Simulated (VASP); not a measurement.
Here is a VASP 6.6.1 calculation.

POSCAR

```
Mn2Ni5AsCl2
1.0
    6.2417650000     -0.0208910000      0.0078580000
   -0.0119880000      3.6070240000      0.0045110000
    0.0087810000      0.0087840000      6.9824820000
Mn Cl Ni As
2 2 5 1
Direct
    0.9613140000      0.8567110000      0.2915010000
    0.1298880000      0.3517320000      0.8817890000
    0.7963870000      0.3321700000      0.0877990000
    0.2976280000      0.8654190000      0.1125600000
    0.4073430000      0.8806450000      0.8625330000
    0.4037050000      0.3626760000      0.6164090000
    0.8460970000      0.8416280000      0.8529260000
    0.8497670000      0.3255200000      0.6023660000
    0.1350300000      0.8483170000      0.5973630000
    0.6174360000      0.8716590000      0.6052010000
```

Contents of INCAR.step1:

```
SYSTEM = Mn2Ni5AsCl2
PREC = Accurate
ENCUT = 520
ISMEAR = -5
SIGMA = 0.0424
LREAL = .FALSE.
LASPH = .TRUE.
NELM = 100
LMAXMIX = 4
NBANDS = 58
GGA = PE
ALGO = Normal
EDIFF = 1E-4
LWAVE = .TRUE.
LCHARG = .FALSE.
```

INCAR.step2

```
SYSTEM = Mn2Ni5AsCl2
PREC = Accurate
ENCUT = 520
EDIFF = 1E-6
ISMEAR = 0
SIGMA = 0.0424
LREAL = .FALSE.
LASPH = .TRUE.
NELM = 100
ALGO = Normal
ISIF = 2
LWAVE = .FALSE.
LCHARG = .FALSE.
LMAXMIX = 4
METAGGA = R2SCAN
LMIXTAU = .TRUE.
LORBIT = 10
NBANDS = 58
ISTART = 1
```

Contents of KPOINTS:

```
Automatic mesh
0
Gamma
  3 5 3
  0 0 0.5
```

Potentials or basis: VASP PAW PBE potentials, release 64 (Mn_pv, Cl, Ni, As).

The run is started by

```sh
$ cat potpaw_PBE.64/Mn_pv/POTCAR potpaw_PBE.64/Cl/POTCAR potpaw_PBE.64/Ni/POTCAR potpaw_PBE.64/As/POTCAR > POTCAR
$ cp INCAR.step1 INCAR
$ mpirun -np 1 vasp_std > vasp.out
$ cp INCAR.step2 INCAR
$ mpirun -np 1 vasp_std > vasp.out
```

Question: Predict the band gap on the k mesh.

Answer: None (metal or under the smearing width).

Question: Predict the pressure.

Answer: -3.7 GPa.

Question: Predict the largest force.

Answer: 5.494 eV/Å.

Stress tensor (GPa, compression positive):
```
-4.99  0.16 -2.79
 0.16 -7.01 -0.87
-2.79 -0.87  0.82
```

Caveat: the PAW data sets were made with another functional, which shifts forces and pressure a little; an odd number of electrons without spin polarisation forces a metal; a magnetic or distorted state may lie lower; the run has no spin polarisation; semilocal functionals often make such compounds metallic where correlation or magnetic order opens a gap, which also shifts bond lengths; tetrahedron occupations give inexact forces and stress in metals. Spin polarisation is off, so any magnetic state and its effect on volume and gap are missing.

The r2SCAN single point behind this (10 atoms in its input) took 15 min (wall time) on one MPI rank of AMD EPYC 9R45 (Zen 5). The host was shared, so the time is rough.
